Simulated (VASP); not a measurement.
Method: PBEsol GGA with spin-orbit coupling, VASP's PBE PAW potentials (set 64) (plane waves; VASP).

VASP ran on this input.

**KPOINTS**
```
Automatic mesh
0
Gamma
7 7 4
0 0 0
```

### INCAR
```
SYSTEM=CdPPd5
PREC=Accurate; ENCUT=300; LREAL=.False.
LASPH=.True.
EDIFF=1E-6; NELM=100; ALGO=Normal
LMAXMIX=4
ISMEAR=-1; SIGMA=0.1
GGA=PS; GGA_COMPAT=.False.
MAGMOM=21*0.0; LSORBIT=.True.; LNONCOLLINEAR=.True.
ISIF=2
LWAVE=.False.; LCHARG=.False.; LORBIT=11
```

### POSCAR
```
CdPPd5
1
    3.8994170000     0.0000000000     0.0000000000
    0.0000000000     3.8994170000     0.0000000000
    0.0000000000     0.0000000000     6.9343120000
Cd P Pd
1 1 5
Direct
  0.5000000000   0.5000000000   0.0000000000
  0.0000000000   0.0000000000   0.5000000000
  0.0000000000   0.0000000000   0.0000000000
  0.5000000000   0.0000000000   0.6992800000
  0.5000000000   0.0000000000   0.3007200000
  0.0000000000   0.5000000000   0.6992800000
  0.0000000000   0.5000000000   0.3007200000
```

POTCAR, in this order: Cd P Pd (PBE.64 set). Program: vasp_ncl.

The resulting files:

OSZICAR:
```
       N       E                     dE             d eps       ncg     rms          rms(c)
DAV:   1     0.340294305624E+03    0.34029E+03   -0.24424E+04  4896   0.106E+03
DAV:   2    -0.266320081663E+02   -0.36693E+03   -0.35118E+03  5136   0.306E+02
DAV:   3    -0.419531111581E+02   -0.15321E+02   -0.14974E+02  5376   0.644E+01
DAV:   4    -0.421787897369E+02   -0.22568E+00   -0.22529E+00  5240   0.770E+00
DAV:   5    -0.421832095951E+02   -0.44199E-02   -0.44189E-02  5312   0.103E+00    0.215E+01
DAV:   6    -0.406407463342E+02    0.15425E+01   -0.72960E+00  5232   0.193E+01    0.108E+01
DAV:   7    -0.405375038807E+02    0.10324E+00   -0.12796E+00  5192   0.122E+01    0.650E+00
DAV:   8    -0.404659305433E+02    0.71573E-01   -0.66587E-01  5184   0.997E+00    0.281E+00
DAV:   9    -0.404195440524E+02    0.46386E-01   -0.19279E-01  5168   0.474E+00    0.567E-01
DAV:  10    -0.404178467778E+02    0.16973E-02   -0.11064E-02  5144   0.110E+00    0.331E-01
DAV:  11    -0.404177904456E+02    0.56332E-04   -0.55145E-04  5184   0.152E-01    0.205E-01
DAV:  12    -0.404178110283E+02   -0.20583E-04   -0.28334E-04  5200   0.949E-02    0.466E-02
DAV:  13    -0.404177836415E+02    0.27387E-04   -0.84115E-05  5232   0.602E-02    0.873E-03
DAV:  14    -0.404177839438E+02   -0.30227E-06   -0.48161E-06  5104   0.997E-03
   1 F= -.40417784E+02 E0= -.40377382E+02  d E =-.808039E-01  mag=     0.0000    -0.0000    -0.0000
```

File OUTCAR:
```
------------------------ aborting loop because EDIFF is reached ----------------------------------------
  FORCE on cell =-STRESS in cart. coord.  units (eV):
  Direction    XX          YY          ZZ          XY          YZ          ZX
  --------------------------------------------------------------------------------------
  Total        0.8173797      0.8173797      0.2450013      0.0000000      0.0000000      0.0000000
  in kB       12.4202888     12.4202888      3.7228553      0.0000000      0.0000000      0.0000000
  external PRESSURE =       9.5211443 kB  Pullay stress =       0.0000000 kB
  volume of cell :      105.44
      direct lattice vectors                 reciprocal lattice vectors
     3.899417000  0.000000000  0.000000000     0.256448592  0.000000000  0.000000000
     0.000000000  3.899417000  0.000000000     0.000000000  0.256448592  0.000000000
     0.000000000  0.000000000  6.934312000     0.000000000  0.000000000  0.144210413
 POSITION                                       TOTAL-FORCE (eV/Angst)
 -----------------------------------------------------------------------------------
      1.94971      1.94971      0.00000         0.000000      0.000000      0.000000
      0.00000      0.00000      3.46716         0.000000      0.000000      0.000000
      0.00000      0.00000      0.00000         0.000000      0.000000      0.000000
      1.94971      0.00000      4.84903         0.000000     -0.000000      0.029572
      1.94971      0.00000      2.08529         0.000000     -0.000000     -0.029572
      0.00000      1.94971      4.84903        -0.000000      0.000000      0.029572
      0.00000      1.94971      2.08529         0.000000      0.000000     -0.029572
 -----------------------------------------------------------------------------------
    total drift:                                0.000000     -0.000000     -0.000000
  FREE ENERGIE OF THE ION-ELECTRON SYSTEM (eV)
  ---------------------------------------------------
  free  energy   TOTEN  =       -40.4177839438 eV

  energy  without entropy=      -40.3369800205  energy(sigma->0) =      -40.37738198

 total charge

# of ion       s       p       d       tot
------------------------------------------
    1        0.505   0.391   9.492  10.387
    2        0.998   1.384   0.000   2.382
    3        0.434   0.425   8.580   9.438
    4        0.472   0.543   8.574   9.589
    5        0.472   0.543   8.574   9.589
    6        0.472   0.543   8.574   9.589
    7        0.472   0.543   8.574   9.589
--------------------------------------------------
tot          3.824   4.372  52.367  60.564

 magnetization (x)

# of ion       s       p       d       tot
------------------------------------------
    1        0.000  -0.000   0.000   0.000
    2       -0.000   0.000   0.000  -0.000
    3       -0.000   0.000   0.000   0.000
    4        0.000   0.000   0.000   0.000
    5        0.000   0.000   0.000   0.000
    6        0.000   0.000  -0.000  -0.000
    7        0.000   0.000   0.000   0.000
--------------------------------------------------
tot          0.000  -0.000   0.000   0.000

 magnetization (y)

# of ion       s       p       d       tot
------------------------------------------
    1       -0.000  -0.000  -0.000  -0.000
    2       -0.000   0.000   0.000  -0.000
    3        0.000   0.000   0.000   0.000
    4        0.000   0.000   0.000   0.000
    5        0.000   0.000   0.000   0.000
    6        0.000   0.000   0.000   0.000
    7        0.000   0.000   0.000   0.000
--------------------------------------------------
tot          0.000   0.000   0.000   0.000

 magnetization (z)

# of ion       s       p       d       tot
------------------------------------------
    1        0.000   0.000  -0.000   0.000
    2       -0.000  -0.000   0.000  -0.000
    3        0.000   0.000  -0.000  -0.000
    4        0.000  -0.000   0.000   0.000
    5        0.000   0.000   0.000   0.000
    6        0.000   0.000   0.000   0.000
    7        0.000   0.000   0.000   0.000
--------------------------------------------------
tot          0.000   0.000   0.000   0.000

 Ion:    1  E_soc:     -0.0643244

 Ion:    2  E_soc:     -0.0007969

 Ion:    3  E_soc:     -0.0689655

 Ion:    4  E_soc:     -0.0702535

 Ion:    5  E_soc:     -0.0702535

 Ion:    6  E_soc:     -0.0702535

 Ion:    7  E_soc:     -0.0702535
```
(Selected blocks of OUTCAR.)

At this cut-off the stress carries a Pulay error, which pulls relaxed volumes low.

The structure comes from a computed database's CdPPd5 entry; how it stands against other phases isn't given here. The cell was rescaled from that entry's and not relaxed at this level, so the pressure isn't that of the entry's own cell. The run is one of a series of settings (GGA_COMPAT = .FALSE., LNONCOLLINEAR = .TRUE., LSORBIT = .TRUE., MAGMOM = 0.0 0.0 0.0 0.0 0.0 0.0 0.0 0.0 0.0 0.0 0.0 0.0 0.0 0.0 0.0 0.0 0.0 0.0 0.0 0.0 0.0, program vasp_ncl against the base run), some of them coarse on purpose.
